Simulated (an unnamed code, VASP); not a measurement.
# SrO: VASP beside the unnamed code

Aim: how closely do two programs agree when they are given the same cell, functional and k mesh? The structure shown is the end of the unnamed-code relaxation below.

Program: the unnamed code. Level of theory: plane waves, with VASP 6.6.1 beside it; PBEsol. Results are calculated unless marked as measured.

## 1. Starting point

It takes space group I4/mmm (No. 139, tetragonal). Conventional cell: a = 3.586 Å, b = 3.586 Å, c = 5.150 Å, α = 90.00°, β = 90.00°, γ = 90.00°. Sr has 6 O at 2.54 to 2.58 Å nearest. Nearest to O lie 6 Sr at 2.54 to 2.58 Å. Farther neighbours and most contacts between anions are not listed.

## 2. The unnamed code: relaxation, PBEsol

The unnamed code runs on its PAW soft_1 files.

This run makes the geometry at which the two programs are then compared.

Contents of input.yaml:

```yaml
crystal:
  lattice:
    - [3.58596216, 0.0, 0.0]
    - [0.0, 3.58596216, 0.0]
    - [0.0, 0.0, 5.153277252]
  atoms:
    - { symbol: Sr, position: [0.0, 0.0, 0.0] }
    - { symbol: Sr, position: [0.5, 0.5, 0.5] }
    - { symbol: O, position: [0.0, 0.0, 0.5] }
    - { symbol: O, position: [0.5, 0.5, 0.0] }
kpoints:
  mp_grid: { grid: [8, 8, 6] }
scf:
  occupations: { method: fermi_dirac, width: 0.02 }
hamiltonian:
  xc: pbesol
  pseudopotentials: { kind: paw, paw: { folder: soft_1 }, xc_functional: pbe }
basis:
  ecutwfc: 600
output:
  forces: true
  stress: true
relax:
  f_tol: 0.005
  max_steps: 70
  cell: { stress_tol: 0.02, p_target: 0, fix: [a, b, alpha, beta, gamma] }
```

Started as:

```
> dft run input.yaml --threads 4 --pin off --max-ram 18432MiB --backend cpu --events-out ev --progress --plain --runs-dir out
```

Numbers of over 12 decimals in the logs are rounded to 6 here.

The log of the run:

```text
Engine: dft, aarch64-unknown-linux-gnu
Pseudopotentials: kind: paw
Pseudopotential: Sr, paw, valence charge 10, recommended cutoff 420 eV (normal), soft_1/Sr.paw
Pseudopotential: O, paw, valence charge 6, recommended cutoff 420 eV (normal), soft_1/O.paw
Functional definition: PBEsol
  exchange = pbesol_x
  correlation = pbesol_c
Crystal: 4 atoms, lattice volume = 66.267 Å³
Basis set: ecut = 600 eV, 2197 PW (Γ), exchange–correlation on 60×60×90 points (8 copies of the dense FFT grid, shifted against one another)
Bands: 20, of which v1, the nominal top of the filled ones, is band 16 counted from 1 (15 counted from 0)
Symmetry: 32 space group operations
Space group: I4/mmm (ITA 139), of the structure as read, at distance tolerance 4.0e-5 Å
k-points: 60 of 384
Non-local potential: Sr, projectors of the file, l = 0: 3, l = 1: 2, l = 2: 2
Non-local potential: O, projectors of the file, l = 0: 2, l = 1: 2, l = 2: 1
PAW form: soft (Blöchl's): semilocal exchange-correlation on the pseudo side does not see the compensation charge
PAW frozen core: Sr, regenerated for the run's functional, and the local potential with it (the file was generated under x = pbe(κ = 0.804, μ = 0.219515), c = pbe(β = 0.066725))
PAW frozen core: O, regenerated for the run's functional, and the local potential with it (the file was generated under x = pbe(κ = 0.804, μ = 0.219515), c = pbe(β = 0.066725))
PAW one-centre angular grid: Sr, 110 points (default); XC on 64 Gauss nodes
PAW one-centre angular grid: O, 110 points (default); XC on 64 Gauss nodes
Initial density: superposition of atomic densities (chi_scale 0.1, normalization cell, long waves kept (reshape's long-wave potential 0.00 eV rms))
Initial wavefunctions: pseudopotential atomic-orbital guess
Functional: x = pbesol(κ = 0.804, μ = 0.123457), c = pbesol(β = 0.046)
SCF iter   1: F=—  HF=-8113.302287 eV  |F-HF|=—  |Δ(HF+E_count)|=         —  Δρ=9.61e-2  dr2=5.11e0  ethr=3.10e-3  ⟨swp⟩=9.3  Hψ=8028  notcnv=0
preconditioner: auto → none  [insulator: Δε(μ)=1.803 eV  Ē_g=14.587 eV  σ=0.020 eV  W_gap=1.00  n_scr=14 (ndim 8)  ℏωp=24.1 eV  f_vac=0.000  D(μ)=0.00/eV (n_scr^D=0)  ε∞_Penn≈3.7]
SCF iter   2: F=—  HF=-8112.217330 eV  |F-HF|=—  |Δ(HF+E_count)|=    1.08e0  Δρ=1.59e-2  dr2=1.74e-1  ethr=3.10e-3  ⟨swp⟩=3.5  Hψ=3145  notcnv=0
SCF iter   3: F=—  HF=-8112.252255 eV  |F-HF|=—  |Δ(HF+E_count)|=   3.49e-2  Δρ=7.88e-3  dr2=3.73e-2  ethr=5.44e-4  ⟨swp⟩=2.1  Hψ=1585  notcnv=0
SCF iter   4: F=—  HF=-8112.274766 eV  |F-HF|=—  |Δ(HF+E_count)|=   2.25e-2  Δρ=8.67e-4  dr2=4.49e-4  ethr=1.16e-4  ⟨swp⟩=4.0  Hψ=2413  notcnv=0
SCF iter   5: F=—  HF=-8112.274859 eV  |F-HF|=—  |Δ(HF+E_count)|=   9.29e-5  Δρ=1.18e-4  dr2=2.86e-6  ethr=1.40e-6  ⟨swp⟩=2.0  Hψ=2160  notcnv=0
SCF iter   6: F=—  HF=-8112.274885 eV  |F-HF|=—  |Δ(HF+E_count)|=   2.53e-5  Δρ=8.83e-6  dr2=2.81e-8  ethr=3.13e-10  ⟨swp⟩=6.1  Hψ=5674  notcnv=0
SCF iter   7: F=-8112.274885 eV  HF=-8112.274885 eV  |F-HF|=3.18e-11  |Δ(HF+E_count)|=   3.06e-9  Δρ=1.01e-6  dr2=2.32e-10  ethr=8.77e-11  ⟨swp⟩=3.0  Hψ=4837  notcnv=0
SCF 1 converged in 7 iterations: F = -8112.274885 eV  dr2 = 2.32e-10
  greatest PAW one-centre occupation: 0.987 electrons in one spin orbital (limit 2), on the Sr atom at site 1 (counted from 0), in its partial waves of l = 0
relax step   1: F+E_penalty+E_count = -8112.27488459 eV  Δ(F+E_penalty+E_count) = +0.000e0 eV  max|allowed force component| = 7.790e-30 eV/Å  Δτ_max = 0.0000 Å  P = +1.423 GPa  Ω = 66.267 Å³  fix = [a, b, alpha, beta, gamma]  reactions: a +2.185, b +2.185 GPa  (7 SCF iters, dr2 threshold 1.00e-7 eV, accepted)
[...]
relax step   2: F+E_penalty+E_count = -8112.27489652 eV  Δ(F+E_penalty+E_count) = -1.194e-5 eV  max|allowed force component| = 4.339e-29 eV/Å  Δτ_max = 0.0000 Å  P = +1.494 GPa  Ω = 66.216 Å³  energy of the carried Pulay correction = +1.531e-6 eV  fix = [a, b, alpha, beta, gamma]  reactions: a +2.224, b +2.224 GPa  (6 SCF iters, dr2 threshold 2.53e-8 eV, accepted)
[...]
relax step   3: F+E_penalty+E_count = -8112.27489750 eV  Δ(F+E_penalty+E_count) = -9.807e-7 eV  max|allowed force component| = 1.173e-29 eV/Å  Δτ_max = 0.0000 Å  P = +1.476 GPa  Ω = 66.229 Å³  energy of the carried Pulay correction = +1.140e-6 eV  fix = [a, b, alpha, beta, gamma]  reactions: a +2.214, b +2.214 GPa  (7 SCF iters, dr2 threshold 2.96e-9 eV, accepted)
[...]
relax step   4: F+E_penalty+E_count = -8112.27489658 eV  Δ(F+E_penalty+E_count) = +9.221e-7 eV  max|allowed force component| = 7.198e-30 eV/Å  Δτ_max = 0.0000 Å  P = +1.476 GPa  Ω = 66.229 Å³  fix = [a, b, alpha, beta, gamma]  reactions: a +2.214, b +2.214 GPa  stress off target by 1.52e-4 GPa on what of the cell is left free  SCF on the basis re-selected at this cell (its energy is not comparable with the rows above)  (9 SCF iters)
basis re-selected at this cell: Δ(F+E_penalty+E_count) = +9.221e-7 eV, ΔP = -0.000 GPa vs the last step (what re-selecting the basis moved, of the pressure what is left beyond the Pulay correction that the steps carried, after the strain that the cell walked since its last selection, with what the two solves' SCF thresholds leave and, on support functions, any second-order correction that the steps lacked; it is no m [...]
SCF converged after 9 iterations
Free energy (F): -8112.274897 eV
Harris-Foulkes:  -8112.274897 eV  (|F-HF|=3.64e-12)
Internal energy: -8112.274897 eV  (E = F + TS)
E sigma→0 (E₀):  -8112.274897 eV
Fermi energy:    9.675331 eV
--- Per-component energies (eV) ---
  E_band       = -107.894677
  E_kinetic    = 808.142156
  E_local      = -1735.458425  (includes V_loc(G=0)·N_el)
  E_nonlocal   = 574.532492
  E_hartree    = 457.212620
  E_xc         = -493.425810
  E_vxc        = -498.176989  (∫ρ·V_xc dr)
  E_paw        = -5592.980858  (= ΣΔE_a)
  E_vpaw       = -171.359536  (= ΣTr[D̂ρ^β])
  E_aug_tail   = 0.000370  (compensation charges beyond the density's cutoff)
  E_ewald      = -2130.636713
  E_core_change = 0.339272  (= ΣΔE_core)
  E_smearing   = -0.000000  (= −TS)
  E_closure    = 0.000000  (closes the sum)
  Σ components = -8112.274897   (vs F -8112.274897, Δ=0.00e0)
--- Forces (eV/Å), atoms counted from 1 ---
  atom   1  Sr    -0.00000000    -0.00000000     0.00000000
  atom   2  Sr    -0.00000000    -0.00000000     0.00000000
  atom   3  O      0.00000000     0.00000000    -0.00000000
  atom   4  O      0.00000000     0.00000000     0.00000000
  max |Σ_I F_I| component: 1.08e-29 eV/Å
--- Stress (GPa, compression-positive) ---
        2.213651       0.000000       0.000000
        0.000000       2.213651       0.000000
        0.000000       0.000000      -0.000152
  P = ⅓ Tr σ = 1.4757 GPa (14.757 kbar)
--- Relaxed structure (3 steps of the walk, 3 accepted, 1 SCFs on fresh bases) ---
  F+E_penalty+E_count = -8112.27489658 eV   max|allowed force component| = 7.198e-30 eV/Å   (the final SCF, on the basis selected at the relaxed cell)
  cell:  # Å, volume = 66.2292 Å³
    - [3.58596216, 0, 0.0]
    - [0, 3.58596216, 0.0]
    - [0.0, 0.0, 5.150366]
  atoms:
    - { symbol: Sr, position: [0, 0, 0.0] }
    - { symbol: Sr, position: [0.500000, 0.500000, 0.5] }
    - { symbol: O, position: [0, 0, 0.5] }
    - { symbol: O, position: [0.500000, 0.500000, 0.0] }
```

Together with a second run for the bands (not shown), it took 10 s on 4 threads of Arm Neoverse V2, shared host.

The column dr2 measures how far the density is from self-consistency, as an energy; F and HF (Harris–Foulkes) agree once it is small.

## 3. VASP: single point, PBEsol

The same cell, functional, mesh and smearing now go to VASP, with its own data sets.

Lines of VASP's logs that name or quote its potential files are left out.

Contents of INCAR:

```
SYSTEM = SrO
PREC     = Accurate       ! precision mode
ENCUT    = 520            ! plane-wave cutoff, eV
EDIFF    = 1E-6           ! SCF threshold, eV
ISMEAR   = -1             ! smearing method
SIGMA    = 0.02           ! smearing width, eV
LREAL    = .False.        ! projectors in reciprocal space
LASPH    = .True.         ! aspherical terms in the spheres
NELM     = 60             ! most SCF steps
ALGO     = Normal         ! electronic algorithm
ISIF     = 2              ! what is computed and relaxed
LWAVE    = .False.        ! write WAVECAR
LCHARG   = .False.        ! write CHGCAR
GGA      = PS             ! functional
NBANDS   = 24             ! bands
```

Contents of POSCAR:

```
SrO
1.0
    3.5859621600      0.0000000000      0.0000000000
    0.0000000000      3.5859621600      0.0000000000
    0.0000000000      0.0000000000      5.1503663817
Sr O
2 2
Direct
    0.0000000000      0.0000000000      0.0000000000
    0.5000000000      0.5000000000      0.5000000000
    0.0000000000      0.0000000000      0.5000000000
    0.5000000000      0.5000000000      0.0000000000
```

Contents of KPOINTS:

```
regular mesh
0
Gamma
  8 8 6
  0 0 0
```

The projector-augmented-wave data sets are Sr_sv and O (PBE family, release 64).

Started as:

```
> mpirun -np 1 vasp_std > vasp.out
```

The log of the run:

```text
[banner, memory and clock lines left out]
POSCAR found type information on POSCAR SrO
 POSCAR found :  2 types and       4 ions
|                                                                             |
|                                                                             |
|     You enforced a specific xc type in the INCAR file but a different       |
|     [... a line on the potential file left out ...]
|     I HOPE YOU KNOW WHAT YOU ARE DOING!                                     |
|                                                                             |

 LDA part: xc-table for (Slater+PW92), standard interpolation
 POSCAR, INCAR and KPOINTS ok, starting setup
 FFT: planning ... GRIDC
 FFT: planning ... GRID_SOFT
 FFT: planning ... GRID
 WAVECAR not read
 entering main loop
N       E                     dE             d eps       ncg     rms          rms(c)
DAV:   1     0.173213917160E+03    0.17321E+03   -0.16984E+04  2880   0.130E+03
DAV:   2    -0.193416375218E+02   -0.19256E+03   -0.18132E+03  4064   0.282E+02
DAV:   3    -0.289569130538E+02   -0.96153E+01   -0.95403E+01  4424   0.572E+01
DAV:   4    -0.292314755826E+02   -0.27456E+00   -0.27447E+00  3856   0.763E+00
DAV:   5    -0.292343462674E+02   -0.28707E-02   -0.28706E-02  4008   0.812E-01    0.254E+01
DAV:   6    -0.254699611413E+02    0.37644E+01   -0.17871E+01  3440   0.232E+01    0.307E+01
DAV:   7    -0.253491452319E+02    0.12082E+00   -0.14230E+00  3768   0.644E+00    0.206E+01
DAV:   8    -0.252836627084E+02    0.65483E-01   -0.62623E-01  3008   0.518E+00    0.185E+00
DAV:   9    -0.252629522174E+02    0.20710E-01   -0.79867E-02  4080   0.180E+00    0.481E-01
DAV:  10    -0.252643222478E+02   -0.13700E-02   -0.69912E-03  3544   0.455E-01    0.228E-01
DAV:  11    -0.252643646035E+02   -0.42356E-04   -0.92206E-04  3776   0.168E-01    0.225E-02
DAV:  12    -0.252643993511E+02   -0.34748E-04   -0.92324E-05  3784   0.514E-02    0.351E-02
DAV:  13    -0.252643947817E+02    0.45694E-05   -0.10645E-05  3008   0.211E-02    0.148E-02
DAV:  14    -0.252643948110E+02   -0.29243E-07   -0.23435E-06  2928   0.931E-03
   1 F= -.25264395E+02 E0= -.25264395E+02  d E =-.686932E-13
```

Hardware: 1 MPI rank of an x86-64 processor (model not recorded), shared host.

OUTCAR, selected parts (step 3):

```text
 ion  position               nearest neighbor table
   1  0.000  0.000  0.000-   4 2.54   4 2.54   4 2.54   4 2.54   3 2.58   3 2.58   2 3.61   2 3.61
                             2 3.61   2 3.61   2 3.61   2 3.61   2 3.61   2 3.61
   2  0.500  0.500  0.500-   3 2.54   3 2.54   3 2.54   3 2.54   4 2.58   4 2.58   1 3.61   1 3.61
                             1 3.61   1 3.61   1 3.61   1 3.61   1 3.61   1 3.61
   3  0.000  0.000  0.500-   2 2.54   2 2.54   2 2.54   2 2.54   1 2.58   1 2.58
   4  0.500  0.500  0.000-   1 2.54   1 2.54   1 2.54   1 2.54   2 2.58   2 2.58

   2 primitive cells build up your supercell.

   2 primitive cells build up your supercell.

----------------------------------------------------------------------------------------

  volume of cell :      33.1146

  direct lattice vectors                    reciprocal lattice vectors
     1.792981080 -1.792981080 -2.575183191     0.278865185  0.000000000 -0.194160944
    -1.792981080  1.792981080 -2.575183191    -0.000000000  0.278865185 -0.194160944
     1.792981080  1.792981080  2.575183191     0.278865185  0.278865185  0.000000000

 Following reciprocal coordinates:
            Coordinates               Weight
  0.000000  0.000000  0.000000      1.000000
  0.125000  0.000000  0.000000      4.000000
  0.250000  0.000000  0.000000      4.000000
  0.375000  0.000000  0.000000      4.000000
  0.500000  0.000000  0.000000      2.000000
  0.125000  0.125000  0.000000      4.000000
[...]
10     -11.9669      2.00000
     11       0.9257      2.00000
     12       1.1538      2.00000
     13       1.5510      2.00000
     14       1.5510      2.00000
     15       1.6014      2.00000
     16       1.6014      2.00000
     17       4.9167      0.00000
     18       6.0448      0.00000
     19       7.4082      0.00000
     20       8.1754      0.00000
     21       8.1754      0.00000
     22       9.3103      0.00000
     23      10.2878      0.00000
     24      10.3614      0.00000

 k-point    17 :       0.1250    0.0000    0.1667
  band No.  band energies     occupation
      1     -30.5063      2.00000
      2     -30.3465      2.00000
      3     -13.9873      2.00000
      4     -13.8491      2.00000
      5     -12.8696      2.00000
      6     -12.4926      2.00000
      7     -12.1777      2.00000
      8     -12.1755      2.00000
      9     -12.1384      2.00000
     10     -11.7960      2.00000
     11       0.8817      2.00000
     12       1.0125      2.00000
     13       1.2591      2.00000
     14       1.3434      2.00000
     15       1.3817      2.00000
     16       1.4074      2.00000
     17       5.3633      0.00000
     18       6.5008      0.00000
     19       7.5898      0.00000
     20       8.1976      0.00000
     21       8.3136      0.00000
     22       9.5828      0.00000
     23      10.5639      0.00000
     24      10.6671      0.00000

 k-point    18 :       0.2500    0.0000    0.1667
  band No.  band energies     occupation
      1     -30.4673      2.00000
      2     -30.3443      2.00000
      3     -14.3587      2.00000
      4     -14.2720      2.00000
      5     -12.8499      2.00000
      6     -12.4151      2.00000
      7     -12.2389      2.00000
      8     -12.1710      2.00000
      9     -11.6687      2.00000
     10     -11.4511      2.00000
     11       0.4295      2.00000
     12       0.5120      2.00000
     13       0.9354      2.00000
     14       0.9851      2.00000
     15       0.9968      2.00000
     16       1.1291      2.00000
     17       6.4959      0.00000
     18       7.4617      0.00000
     19       7.5728      0.00000
     20       8.7191      0.00000
     21       8.9809      0.00000
     22       9.4661      0.00000
     23      10.7506      0.00000
     24      11.1545      0.00000

 k-point    19 :       0.3750    0.0000    0.1667
  band No.  band energies     occupation
      1     -30.4185      2.00000
      2     -30.3516      2.00000
      3     -14.6588      2.00000
      4     -14.6144      2.00000
      5     -12.7090      2.00000
      6     -12.3635      2.00000
      7     -12.3171      2.00000
      8     -12.1833      2.00000
      9     -11.3105      2.00000
     10     -11.1957      2.00000
     11      -0.1005      2.00000
     12      -0.0291      2.00000
     13       0.6158      2.00000
     14       0.6354      2.00000
     15       0.8757      2.00000
     16       0.9866      2.00000
     17       7.5830      0.00000
     18       7.8621      0.00000
     19       8.4576      0.00000
     20       8.6896      0.00000
     21       9.3602      0.00000
     22      10.0899      0.00000
     23      10.9459      0.00000
     24      11.0296      0.00000

 [... further k-points ...]

------------------------ aborting loop because EDIFF is reached ----------------------------------------

  FORCE on cell =-STRESS in cart. coord.  units (eV):
  Direction    XX          YY          ZZ          XY          YZ          ZX
  --------------------------------------------------------------------------------------
  augment    20.19167    20.19167    20.04725    -0.00000    -0.00000     0.00000
  -------------------------------------------------------------------------------------
  Total        1.2098264      1.2098264      0.2429346      0.0000000      0.0000000     -0.0000000
  in kB       29.2673980     29.2673980      5.8769297      0.0000000      0.0000000     -0.0000000
  external PRESSURE =      21.4705753 kB  Pullay stress =       0.0000000 kB

 VOLUME and BASIS-vectors are now :
 -----------------------------------------------------------------------------
  energy-cutoff  :      520.00
  volume of cell :       66.23
      direct lattice vectors                 reciprocal lattice vectors
     3.585962160  0.000000000  0.000000000     0.278865185  0.000000000  0.000000000
     0.000000000  3.585962160  0.000000000     0.000000000  0.278865185  0.000000000
     0.000000000  0.000000000  5.150366382     0.000000000  0.000000000  0.194160944

 POSITION                                       TOTAL-FORCE (eV/Angst)
 -----------------------------------------------------------------------------------
      0.00000      0.00000      0.00000         0.000000      0.000000     -0.000000
      1.79298      1.79298      2.57518        -0.000000     -0.000000     -0.000000
      0.00000      0.00000      2.57518         0.000000      0.000000     -0.000000
      1.79298      1.79298      0.00000        -0.000000      0.000000      0.000000
 -----------------------------------------------------------------------------------
    total drift:                                0.000000      0.000000      0.000000

  FREE ENERGIE OF THE ION-ELECTRON SYSTEM (eV)
  ---------------------------------------------------
  free  energy   TOTEN  =       -25.2643948110 eV

  energy  without entropy=      -25.2643948110  energy(sigma->0) =      -25.26439481

[... 5 further parts left out ...]
```

The run ends at a pressure of 2.15 GPa.

## 4. Differences

Known differences besides the potentials themselves: the cutoff is 600 eV in the unnamed code and 520 eV in VASP; the unnamed code makes its cores anew for this functional, VASP keeps those of its PBE data sets; the unnamed code's pressure holds a Pulay correction, VASP's none. Total energies have different zeros and are not compared.

The two programs side by side:

| quantity | unnamed code | VASP | difference |
| --- | --- | --- | --- |
| pressure (GPa) | 1.48 | 2.15 | -0.67 |
| gap on the k mesh (eV) | 3.149 | 3.097 | +0.052 |

A gap on the mesh is an upper bound, since the band edges may lie between its points.

## 5. Summary of results

- difference in gap on the k mesh (single point, PBEsol): 0.052 eV
- difference in pressure (single point, PBEsol): -0.67 GPa

**Reading.** The difference in pressure is -0.67 GPa (single point, PBEsol), within the 1 GPa picked in this series as the mark of a large difference. Such differences can come from data sets, numerical settings and the points named under the comparisons, not from the functional's error against experiment.

[Lines on the potential files, build, host, timing and source positions are cut from VASP's logs without a mark.]

[Logs are printed without paths, hosts, clocks, repeated set-up lines and the standing remarks that a program may print on its own settings, such as how far it seeks lower states.]

[Hosts, paths, dates, database ids (printed as entryN), source tags and the programs' standing remarks are cut or masked in the printed files.]

[VASP runs that did not converge can be left out without a line of their own.]
